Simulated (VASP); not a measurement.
OSZICAR of a VASP run on Ir3W (atoms displaced from the space group 194 structure):

OSZICAR:
```
       N       E                     dE             d eps       ncg     rms          rms(c)
DAV:   1     0.906764798226E+03    0.90676E+03   -0.28482E+04  9552   0.129E+03
DAV:   2     0.278646349653E+01   -0.90398E+03   -0.87671E+03  9139   0.522E+02
DAV:   3    -0.574198952593E+02   -0.60206E+02   -0.57070E+02 10664   0.139E+02
DAV:   4    -0.598173494906E+02   -0.23975E+01   -0.23387E+01 11113   0.261E+01
DAV:   5    -0.598750246825E+02   -0.57675E-01   -0.57528E-01 10773   0.392E+00    0.119E+02
DAV:   6    -0.569709496310E+02    0.29041E+01   -0.22869E+00 12337   0.102E+01    0.655E+01
DAV:   7    -0.557328440895E+02    0.12381E+01   -0.27159E+00 10704   0.105E+01    0.750E+00
DAV:   8    -0.555131520777E+02    0.21969E+00   -0.86388E-01 11749   0.691E+00    0.196E+00
DAV:   9    -0.555092719947E+02    0.38801E-02   -0.66386E-02 11222   0.180E+00    0.736E-01
DAV:  10    -0.555088951246E+02    0.37687E-03   -0.51408E-03 11625   0.667E-01    0.296E-01
DAV:  11    -0.555089493287E+02   -0.54204E-04   -0.47070E-04 11709   0.204E-01    0.128E-01
DAV:  12    -0.555089516741E+02   -0.23454E-05   -0.99144E-05 12613   0.967E-02    0.400E-02
DAV:  13    -0.555089393358E+02    0.12338E-04   -0.23557E-05 12630   0.465E-02    0.152E-02
DAV:  14    -0.555089357776E+02    0.35581E-05   -0.26782E-06  6704   0.148E-02    0.611E-03
DAV:  15    -0.555089353878E+02    0.38979E-06   -0.55126E-07  5461   0.602E-03
   1 F= -.55508935E+02 E0= -.55470820E+02  d E =-.762308E-01
```

Which electronic solver shows in the log?

It is blocked Davidson (ALGO = Normal, or the opening steps of other solvers). The INCAR had ALGO = Normal.

Can the final energy be trusted as converged?

The run converged. It stopped with EDIFF = 1E-6, NELM = 100 (PBEsol GGA, plane waves, VASP's PBE PAW potentials (set 64)).

The structure comes from a measured Ir3W entry of the Crystallography Open Database, whose conditions weren't checked. The cell was not relaxed at this level, atoms are displaced from their ideal sites. With a = 4.596 Å the cell is far too small for Ir3W at ambient pressure (the computed pressure is about 355 GPa), so the energy, though converged electronically, is not that of the real alloy.
